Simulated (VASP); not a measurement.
Collinear spin orders of MnSb (space group P6_3/mmc), each at the geometry relaxed in the ferromagnetic state (one order's cell is shown).

Data:

```
MnSb
1.0
    4.08012     0.00000     0.00000
   -2.04006     3.53349     0.00000
    0.00000     0.00000     5.59577
Mn Sb
2 2
Direct
  0.00000   0.00000   0.00000
  0.00000   0.00000   0.50000
  0.66667   0.33333   0.75000
  0.33333   0.66667   0.25000
```

Method: PBE GGA, VASP's PBE PAW potentials (set 64) (plane waves; VASP). Run with 400 eV cut-off, 10×10×6 Γ-centred mesh, Gaussian smearing of 0.050 eV, potentials Mn_pv Sb.

The cells have different k-meshes, which leaves a few meV/atom of noise. The run has a spin-polarised start.

Problem. Which of these orders lies lowest, and by how much: moments alternating along a3 (doubled cell); moments alternating along a1 (doubled cell); moments of sites 2 reversed; ferromagnetic?

Solution. The order «ferromagnetic» lies lowest, by 14.7 meV/atom.
```csv
order,energy over the lowest (meV/atom),largest site moment (μB)
moments alternating along a3 (doubled cell),14.7,3.04
moments alternating along a1 (doubled cell),29.7,3.02
moments of sites 2 reversed,54.8,3.12
ferromagnetic,0.0,3.22
```

The structure comes from a computed database's MnSb entry (P6_3/mmc); how it stands against other phases isn't given here. It was relaxed first, which changed the volume by -7 %.
